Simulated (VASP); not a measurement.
Output of a VASP run:

### OSZICAR
```
       N       E                     dE             d eps       ncg     rms          rms(c)
DAV:   1     0.371248559153E+03    0.37125E+03   -0.20723E+04  1852   0.276E+03
DAV:   2     0.288474383113E+02   -0.34240E+03   -0.33353E+03  1826   0.448E+02
DAV:   3    -0.521954740639E+01   -0.34067E+02   -0.32745E+02  2178   0.181E+02
DAV:   4    -0.639462376462E+01   -0.11751E+01   -0.11466E+01  2514   0.372E+01
DAV:   5    -0.640884537936E+01   -0.14222E-01   -0.14086E-01  2652   0.343E+00    0.154E+01
DAV:   6    -0.482235822299E+01    0.15865E+01   -0.26063E+01  2042   0.115E+02    0.712E+00
DAV:   7    -0.379893035793E+01    0.10234E+01   -0.65880E+00  2192   0.848E+01    0.472E+00
DAV:   8    -0.378521368064E+01    0.13717E-01   -0.44902E-01  2638   0.864E+00    0.314E+00
DAV:   9    -0.379010385029E+01   -0.48902E-02   -0.34256E-01  2816   0.142E+01    0.215E+00
DAV:  10    -0.375645078290E+01    0.33653E-01   -0.16778E-01  2912   0.113E+01    0.131E-01
DAV:  11    -0.375771726259E+01   -0.12665E-02   -0.15951E-02  2406   0.134E+00    0.215E-01
DAV:  12    -0.375749052319E+01    0.22674E-03   -0.32580E-04  2636   0.215E-01    0.934E-02
DAV:  13    -0.375736036326E+01    0.13016E-03   -0.21541E-04  2656   0.161E-01    0.169E-02
DAV:  14    -0.375735374154E+01    0.66217E-05   -0.22319E-05  2336   0.501E-02    0.107E-02
DAV:  15    -0.375735115343E+01    0.25881E-05   -0.62915E-07  1788   0.104E-02    0.439E-03
DAV:  16    -0.375735235734E+01   -0.12039E-05   -0.11666E-07  1038   0.870E-03    0.164E-03
DAV:  17    -0.375735274900E+01   -0.39166E-06   -0.26981E-08  1008   0.233E-03    0.272E-04
DAV:  18    -0.375735313002E+01   -0.38102E-06   -0.18135E-08   996   0.141E-03    0.326E-04
DAV:  19    -0.375735309395E+01    0.36061E-07   -0.48011E-09   994   0.108E-03
   1 F= -.37573531E+01 E0= -.37573531E+01  d E =0.000000E+00
```

### OUTCAR
```
------------------------ aborting loop because EDIFF is reached ----------------------------------------
  FORCE on cell =-STRESS in cart. coord.  units (eV):
  Direction    XX          YY          ZZ          XY          YZ          ZX
  --------------------------------------------------------------------------------------
  Total       -0.0288155     -0.0288155     -0.0288155      0.0000000      0.0000000      0.0000000
  in kB       -0.8756337     -0.8756337     -0.8756337      0.0000000      0.0000000      0.0000000
  external PRESSURE =      -0.8756337 kB  Pullay stress =       0.0000000 kB
  volume of cell :       52.72
      direct lattice vectors                 reciprocal lattice vectors
     3.749771520  0.000000000  0.000000000     0.266682915  0.000000000  0.000000000
     0.000000000  3.749771520  0.000000000     0.000000000  0.266682915  0.000000000
     0.000000000  0.000000000  3.749771520     0.000000000  0.000000000  0.266682915
  FREE ENERGIE OF THE ION-ELECTRON SYSTEM (eV)
  ---------------------------------------------------
  free  energy   TOTEN  =        -3.7573530940 eV

  energy  without entropy=       -3.7573530940  energy(sigma->0) =       -3.75735309

 total charge

# of ion       s       p       d       tot
------------------------------------------
    1        0.419   0.347   9.211   9.976
    2        0.419   0.347   9.211   9.976
    3        0.419   0.347   9.211   9.976
    4        0.648   0.477   8.667   9.791
--------------------------------------------------
tot          1.904   1.517  36.298  39.719
```
(Selected blocks of OUTCAR.)

### POSCAR
```
Cu3Au
1
    3.7497715196     0.0000000000     0.0000000000
   -0.0000000000     3.7497715196     0.0000000000
    0.0000000000    -0.0000000000     3.7497715196
Cu Au
3 1
Direct
  0.0000000000   0.5000000000   0.5000000000
  0.5000000000   0.0000000000   0.5000000000
  0.5000000000   0.5000000000   0.0000000000
  0.0000000000   0.0000000000   0.0000000000
```

**Question.** Reconstruct the remaining input files.

**Answer.** One answer among several that fit: the input of the run itself, optB86b-vdW, plane waves, VASP's PBE PAW potentials (set 64).

INCAR:
```
SYSTEM = Cu3Au
PREC = Accurate
ENCUT = 520
EDIFF = 1E-7
NELM = 100
ALGO = Normal
LREAL = .FALSE.
LASPH = .TRUE.
ISMEAR = -5
GGA = MK
PARAM1 = 0.1234
PARAM2 = 1.0
LUSE_VDW = .TRUE.
AGGAC = 0.0
LMAXMIX = 6
LWAVE = .FALSE.
LCHARG = .TRUE.
LORBIT = 11
NEDOS = 601
ISIF = 2
```

### KPOINTS
```
Regular mesh
0
G
  9 9 9
```

POTCAR, in this order: Cu Au (PBE.64 set). Program: vasp_std.

For a metal the tetrahedron method with Blöchl corrections gives inexact stress and forces.

The compound is Cu3Au in the L1_2 structure. The cell was not relaxed at this level.
